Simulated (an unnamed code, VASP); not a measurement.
# SiGeH2: VASP beside the unnamed code

```
CELL_PARAMETERS angstrom
3.94929 0.00000 0.00000
-1.97464 3.42018 0.00000
0.00000 0.00000 32.00000
ATOMIC_POSITIONS crystal
Si 0.33333 0.66667 0.51107
Ge 0.66667 0.33333 0.48827
H 0.33333 0.66667 0.55795
H 0.66667 0.33333 0.43989
```

The cell was built by a generator and needn't be a form met in nature.

Alike in both runs: functional PBE; dispersion D3(BJ); k mesh 6 × 6 × 1; occupations gaussian, width 0.1 eV; no spin polarisation.

The unnamed code relaxed the structure, and its values are those at the end. VASP's run is a single point on that final structure, the one shown.

|  | VASP | unnamed code |
| --- | --- | --- |
| version | VASP 6.6.1 | unnamed code |
| potentials or method | VASP PAW PBE potentials, release 64 (Si, Ge_d, H) | scalar-relativistic, plane waves, PAW |
| plane-wave cutoff (eV) | 520 | 420 |
| valence electrons in the cell | 20 | 20 |

|  | VASP | unnamed code | unnamed code less VASP |
| --- | --- | --- | --- |
| gap on the k mesh at the Fermi level (eV) | 1.88 | 1.88 | -0.005 |
| least direct gap on the mesh (eV) | 1.88 | 1.88 | -0.005 |
| rms of the force components (eV/Å) | 0.011 | 0.001 | -0.0108 |

With one functional, cell and mesh, what is left measures potentials, basis and numerics.

As with any semilocal functional, this PBE gap is likely too small.
